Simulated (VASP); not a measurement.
Level of theory: PBE GGA, VASP's PBE PAW potentials (set 64) (plane waves; VASP).

A VASP calculation is set up with these files.

INCAR:
```
# general
SYSTEM  = InP, (111) planes slid
PREC    = Normal
ENCUT   = 400
LREAL   = Auto
LASPH   = .TRUE.
SYMPREC = 1E-4

# electronic loop
EDIFF   = 1E-6
NELM    = 100
NELMIN  = 4
ALGO    = Normal
LMAXMIX = 4

# smearing
ISMEAR  = 0
SIGMA   = 0.05

# functional
GGA     = PE

# output
LWAVE   = .FALSE.
LCHARG  = .FALSE.
LORBIT  = 11
LVHAR   = .TRUE.
```

### POSCAR
```
InP, (111) planes slid
1
    4.1507170000     0.0000000000     0.0000000000
   -2.0753580000     3.5946260000     0.0000000000
   -0.2594200000    -0.1497760000    20.3342760000
In P
6 6
Direct
  0.0000080000   0.0000040000   0.0001000000
  0.6805640000   0.3402820000   0.1667670000
  0.3611190000   0.6805600000   0.3334330000
  0.0416750000   0.0208380000   0.5001000000
  0.7222310000   0.3611150000   0.6667670000
  0.4027860000   0.7013930000   0.8334330000
  0.0104250000   0.0052120000   0.1251000000
  0.6909810000   0.3454900000   0.2917670000
  0.3715360000   0.6857680000   0.4584330000
  0.0520920000   0.0260460000   0.6251000000
  0.7326470000   0.3663240000   0.7917670000
  0.4132030000   0.7066010000   0.9584330000
```

### KPOINTS
```
Automatic
0
gamma
  6 6 1
0 0 0
```

POTCAR, in this order: In P (PBE.64 set). Program: vasp_std. Read from the step before: WAVECAR.

What will the output report for the number of irreducible k-points (NKPTS), largest plane-wave count, number of space-group operations, FFT grid (NGX, NGY, NGZ)?

| Item | Value |
|---|---|
| number of irreducible k-points (NKPTS) | 13 |
| largest plane-wave count | 5530 |
| number of space-group operations | 2 |
| FFT grid (NGX, NGY, NGZ) | 20 × 20 × 100 |

The cell is a supercell, built from InP (zinc blende).
